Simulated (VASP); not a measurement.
Level of theory: PBE GGA with D3 dispersion (zero damping), VASP's PBE PAW potentials (set 64) (plane waves; VASP).

Input for VASP

**POSCAR**
```
Sr
1
    0.0000000000     3.0400000000     3.0400000000
    3.0400000000     0.0000000000     3.0400000000
    3.0400000000     3.0400000000     0.0000000000
Sr
1
Direct
  0.0000000000   0.0000000000   0.0000000000
```

### KPOINTS
```
Automatic mesh
0
G
 9 9 9
```

### INCAR
```
! general
SYSTEM   =  Sr
PREC     =  Accurate
ENCUT    =  520
LREAL    =  .False.   ! projection in real space or not
LASPH    =  .True.   ! aspherical one-centre terms

! electronic loop
EDIFF    =  1E-6   ! SCF stop (eV)
NELM     =  100
ALGO     =  Normal   ! blocked Davidson
LMAXMIX  =  4   ! l cut-off of mixed one-centre charges

! smearing
ISMEAR   =  1   ! Methfessel-Paxton
SIGMA    =  0.1   ! width (eV)

! functional
GGA      =  PE   ! PBE
IVDW     =  11   ! D3, zero damping

! ions
IBRION   =  2   ! conjugate gradients
NSW      =  60
ISIF     =  3   ! ions, shape and volume
EDIFFG   =  -0.01   ! ionic stop

! output
LWAVE    =  .False.
LCHARG   =  .False.
```

POTCAR, in this order: Sr_sv (PBE.64 set). Program: vasp_std.

The resulting files:

File OSZICAR:
```
       N       E                     dE             d eps       ncg     rms          rms(c)
DAV:   1     0.371225907126E+02    0.37123E+02   -0.49529E+03   630   0.960E+02
DAV:   2    -0.724398600280E-01   -0.37195E+02   -0.36902E+02   694   0.167E+02
DAV:   3    -0.156769207158E+01   -0.14953E+01   -0.14887E+01   926   0.275E+01
DAV:   4    -0.162983439907E+01   -0.62142E-01   -0.62095E-01   962   0.486E+00
DAV:   5    -0.163057197832E+01   -0.73758E-03   -0.73732E-03   990   0.401E-01    0.108E+01
DAV:   6    -0.163202211539E+01   -0.14501E-02   -0.65754E-03   779   0.113E+00    0.612E+00
DAV:   7    -0.163299120375E+01   -0.96909E-03   -0.11605E-02   739   0.149E+00    0.293E-01
DAV:   8    -0.163298451196E+01    0.66918E-05   -0.16836E-03   984   0.263E-01    0.116E-01
DAV:   9    -0.163300476254E+01   -0.20251E-04   -0.22699E-05   885   0.573E-02    0.357E-02
DAV:  10    -0.163301790944E+01   -0.13147E-04   -0.77883E-06   792   0.271E-02    0.301E-02
DAV:  11    -0.163301738821E+01    0.52124E-06   -0.34720E-07   414   0.622E-03
   1 F= -.17808565E+01 E0= -.17809931E+01  d E =-.178086E+01
       N       E                     dE             d eps       ncg     rms          rms(c)
DAV:   1    -0.167577845440E+01   -0.42761E-01   -0.10397E+00   767   0.842E+00    0.144E+00
DAV:   2    -0.164261855577E+01    0.33160E-01   -0.77196E-02   676   0.271E+00    0.599E-01
DAV:   3    -0.163237098751E+01    0.10248E-01   -0.62366E-02   933   0.156E+00    0.487E-01
DAV:   4    -0.163374593390E+01   -0.13749E-02   -0.15574E-03   741   0.360E-01    0.226E-01
DAV:   5    -0.163467096749E+01   -0.92503E-03   -0.32139E-03   882   0.348E-01    0.314E-02
DAV:   6    -0.163467915560E+01   -0.81881E-05   -0.37088E-05   804   0.580E-02    0.177E-02
DAV:   7    -0.163468048687E+01   -0.13313E-05   -0.45481E-06   710   0.260E-02    0.461E-03
DAV:   8    -0.163467956796E+01    0.91891E-06   -0.54148E-07   357   0.791E-03
   2 F= -.17839526E+01 E0= -.17843035E+01  d E =-.309617E-02
       N       E                     dE             d eps       ncg     rms          rms(c)
DAV:   1    -0.167277029945E+01   -0.38090E-01   -0.97982E-01   763   0.819E+00    0.140E+00
DAV:   2    -0.164140033981E+01    0.31370E-01   -0.72854E-02   670   0.264E+00    0.583E-01
DAV:   3    -0.163175958140E+01    0.96408E-02   -0.58753E-02   932   0.152E+00    0.488E-01
DAV:   4    -0.163307199600E+01   -0.13124E-02   -0.14337E-03   746   0.348E-01    0.223E-01
DAV:   5    -0.163392715112E+01   -0.85516E-03   -0.30012E-03   852   0.337E-01    0.314E-02
DAV:   6    -0.163393831866E+01   -0.11168E-04   -0.41206E-05   756   0.608E-02    0.161E-02
DAV:   7    -0.163393960428E+01   -0.12856E-05   -0.46512E-06   748   0.247E-02    0.404E-03
DAV:   8    -0.163393904230E+01    0.56197E-06   -0.27406E-07   346   0.564E-03
   3 F= -.17849118E+01 E0= -.17854141E+01  d E =-.405530E-02
```

**OUTCAR**
```
------------------------ aborting loop because EDIFF is reached ----------------------------------------
 Edisp (eV)   -0.15097
  FORCE on cell =-STRESS in cart. coord.  units (eV):
  Direction    XX          YY          ZZ          XY          YZ          ZX
  --------------------------------------------------------------------------------------
  Total       0.00378     0.00378     0.00378    -0.00000    -0.00000    -0.00000
  in kB       0.11325     0.11325     0.11325    -0.00000    -0.00000    -0.00000
  external pressure =        0.11 kB  Pullay stress =        0.00 kB
  volume of cell :       53.53
      direct lattice vectors                 reciprocal lattice vectors
     0.000000000  2.991243671  2.991243671    -0.167154553  0.167154553  0.167154553
     2.991243671  0.000000000  2.991243671     0.167154553 -0.167154553  0.167154553
     2.991243671  2.991243671  0.000000000     0.167154553  0.167154553 -0.167154553
 POSITION                                       TOTAL-FORCE (eV/Angst)
 -----------------------------------------------------------------------------------
      0.00000      0.00000      0.00000         0.000000     -0.000000      0.000000
 -----------------------------------------------------------------------------------
    total drift:                                0.000000      0.000000     -0.000000
  FREE ENERGIE OF THE ION-ELECTRON SYSTEM (eV)
  ---------------------------------------------------
  free  energy   TOTEN  =        -1.7849117660 eV

  energy  without entropy=       -1.7864186725  energy(sigma->0) =       -1.78541407

 reached required accuracy - stopping structural energy minimisation
```
(Selected blocks of OUTCAR.)

File CONTCAR:
```
Sr
   1.00000000000000
     0.0000000000000000    2.9912436709823380    2.9912436709823380
     2.9912436709823380    0.0000000000000000    2.9912436709823380
     2.9912436709823380    2.9912436709823380    0.0000000000000000
  Sr
     1
Direct
     0.0000000000000000    0.0000000000000000    0.0000000000000000
```

### OUTCAR
```
 val. band max:        1.6125216330   @ k =  -0.3333   0.4444   0.2222

 cond. band min:       1.7186894577   @ k =  -0.4444   0.2222   0.0000


 Fermi energy:         1.6710502399

 k-point     1 :       0.0000    0.0000    0.0000
  band No.  band energies     occupation
      1     -34.8853      2.00000
      2     -16.7686      2.00000
      3     -16.7686      2.00000
      4     -16.7686      2.00000
      5      -2.0087      2.00000
      6       4.0518      0.00000
      7       4.0518      0.00000
      8       4.0518      0.00000
      9       5.5615      0.00000

 k-point     2 :       0.1111    0.0000    0.0000
  band No.  band energies     occupation
      1     -34.8834      2.00000
      2     -16.7945      2.00000
      3     -16.7720      2.00000
      4     -16.7720      2.00000
      5      -1.8059      2.00000
      6       3.7485      0.00000
      7       4.1426      0.00000
      8       4.1426      0.00000
      9       5.4441      0.00000

 k-point     3 :       0.2222    0.0000    0.0000
  band No.  band energies     occupation
      1     -34.8788      2.00000
      2     -16.8593      2.00000
      3     -16.7808      2.00000
      4     -16.7808      2.00000
      5      -1.2340      2.00000
      6       3.1182     -0.00000
      7       4.2287      0.00000
      8       4.2287      0.00000
      9       5.4278      0.00000

 k-point     4 :       0.3333    0.0000    0.0000
  band No.  band energies     occupation
      1     -34.8734      2.00000
      2     -16.9314      2.00000
      3     -16.7907      2.00000
      4     -16.7907      2.00000
      5      -0.4123      2.00000
      6       2.4645     -0.00000
      7       4.0688      0.00000
      8       4.0688      0.00000
      9       5.9182      0.00000

 k-point     5 :       0.4444    0.0000    0.0000
  band No.  band energies     occupation
      1     -34.8699      2.00000
      2     -16.9777      2.00000
      3     -16.7971      2.00000
...
```

Energy and stress use the plane-wave basis of the starting cell.

The crystal is elemental Sr in the fcc structure, a metal. The apparent gap between the printed band edges comes from the coarse 9×9×9 k-mesh, which misses the band crossings at the Fermi level. This run relaxes it. Symmetry was kept, so distortions that lower it aren't found.
